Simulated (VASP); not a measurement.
Computed with RPBE GGA, VASP's PBE PAW potentials (set 64) (plane waves; VASP).

VASP input:

**INCAR**
```
LCHARG = .TRUE.
LREAL = .FALSE.   ! projection in real space or not
GGA = RP
ISMEAR = -5   ! tetrahedra, Bloechl
LORBIT = 11
LWAVE = .FALSE.
ENCUT = 520   ! plane-wave cut-off (eV)
NELM = 100   ! most electronic steps
ISIF = 2   ! forces and stress, cell fixed
LASPH = .TRUE.
LMAXMIX = 4   ! l cut-off of mixed one-centre charges
LEFG = .TRUE.
ALGO = Normal   ! blocked Davidson
NEDOS = 601
SYSTEM = Mg3Sb2
EDIFF = 1E-7   ! SCF stop (eV)
PREC = Accurate
```

### KPOINTS
```
Automatic mesh
0
Gamma
6 6 4
0 0 0
```

### POSCAR
```
Mg3Sb2
1
    2.3248014555    -4.0266744065     0.0000000000
    2.3248014555     4.0266744065     0.0000000000
    0.0000000000     0.0000000000     7.3264212236
Mg Sb
3 2
Direct
  0.0000000000   0.0000000000   0.0000000000
  0.3333330000   0.6666670000   0.6337663367
  0.6666670000   0.3333330000   0.3662336633
  0.3333330000   0.6666670000   0.2269570695
  0.6666670000   0.3333330000   0.7730429305
```

POTCAR, in this order: Mg Sb (PBE.64 set). Program: vasp_std.

What VASP printed:

**OSZICAR**
```
       N       E                     dE             d eps       ncg     rms          rms(c)
DAV:   1     0.535716892880E+02    0.53572E+02   -0.52311E+03   576   0.101E+03
DAV:   2    -0.932949370517E+01   -0.62901E+02   -0.57776E+02   752   0.135E+02
DAV:   3    -0.138790834561E+02   -0.45496E+01   -0.44476E+01   720   0.393E+01
DAV:   4    -0.139738529954E+02   -0.94770E-01   -0.94654E-01   712   0.613E+00
DAV:   5    -0.139753550698E+02   -0.15021E-02   -0.15019E-02   708   0.958E-01    0.441E+00
DAV:   6    -0.135027668557E+02    0.47259E+00   -0.67263E-01   644   0.380E+00    0.276E+00
DAV:   7    -0.134082683001E+02    0.94499E-01   -0.49560E-01   680   0.343E+00    0.105E+00
DAV:   8    -0.134099570216E+02   -0.16887E-02   -0.25560E-02   616   0.101E+00    0.512E-02
DAV:   9    -0.134100654511E+02   -0.10843E-03   -0.63532E-04   704   0.190E-01    0.318E-02
DAV:  10    -0.134102472836E+02   -0.18183E-03   -0.28649E-04   612   0.104E-01    0.100E-02
DAV:  11    -0.134102785789E+02   -0.31295E-04   -0.56728E-05   652   0.454E-02    0.103E-02
DAV:  12    -0.134102827420E+02   -0.41631E-05   -0.10715E-05   664   0.196E-02    0.607E-03
DAV:  13    -0.134102841921E+02   -0.14501E-05   -0.23040E-06   652   0.897E-03    0.951E-04
DAV:  14    -0.134102842856E+02   -0.93461E-07   -0.67633E-07   652   0.468E-03
   1 F= -.13410284E+02 E0= -.13410284E+02  d E =0.000000E+00
```

File OUTCAR:
```
------------------------ aborting loop because EDIFF is reached ----------------------------------------
  FORCE on cell =-STRESS in cart. coord.  units (eV):
  Direction    XX          YY          ZZ          XY          YZ          ZX
  --------------------------------------------------------------------------------------
  Total       -0.1000728     -0.1000728     -0.0120657      0.0000000      0.0000000      0.0000000
  in kB       -1.1688866     -1.1688867     -0.1409319      0.0000000      0.0000000      0.0000000
  external PRESSURE =      -0.8262351 kB  Pullay stress =       0.0000000 kB
  volume of cell :      137.17
      direct lattice vectors                 reciprocal lattice vectors
     2.324801455 -4.026674406  0.000000000     0.215072130 -0.124171947  0.000000000
     2.324801455  4.026674406  0.000000000     0.215072130  0.124171947  0.000000000
     0.000000000  0.000000000  7.326421224     0.000000000  0.000000000  0.136492289
 POSITION                                       TOTAL-FORCE (eV/Angst)
 -----------------------------------------------------------------------------------
      0.00000      0.00000      0.00000         0.000000     -0.000000      0.000000
      2.32480      1.34223      4.64324         0.000000     -0.000000     -0.022933
      2.32480     -1.34223      2.68318         0.000000     -0.000000      0.022933
      2.32480      1.34223      1.66278        -0.000000      0.000000     -0.018892
      2.32480     -1.34223      5.66364         0.000000      0.000000      0.018892
 -----------------------------------------------------------------------------------
    total drift:                               -0.000000     -0.000000      0.000000
  FREE ENERGIE OF THE ION-ELECTRON SYSTEM (eV)
  ---------------------------------------------------
  free  energy   TOTEN  =       -13.4102842856 eV

  energy  without entropy=      -13.4102842856  energy(sigma->0) =      -13.41028429

 total charge

# of ion       s       p       d       tot
------------------------------------------
    1        0.145   0.090   0.016   0.252
    2        0.176   0.123   0.021   0.319
    3        0.176   0.123   0.021   0.319
    4        1.114   1.392   0.011   2.517
    5        1.114   1.392   0.011   2.517
--------------------------------------------------
tot          2.724   3.120   0.079   5.923

 Electric field gradients after diagonalization (V/A^2)
 (convention: |V_zz| > |V_xx| > |V_yy|)
----------------------------------------------------------------------
 ion       V_xx      V_yy      V_zz     asymmetry (V_yy - V_xx)/ V_zz
----------------------------------------------------------------------
   1      -0.631    -0.631     1.262       0.000
   2      -0.592    -0.592     1.185       0.000
   3      -0.592    -0.592     1.185       0.000
   4     -17.073   -17.073    34.146       0.000
   5     -17.073   -17.073    34.146       0.000
```
(Selected blocks of OUTCAR.)

The compound is Mg3Sb2 in the a-la2o3 structure. It was relaxed first, which changed the volume by +5 %.
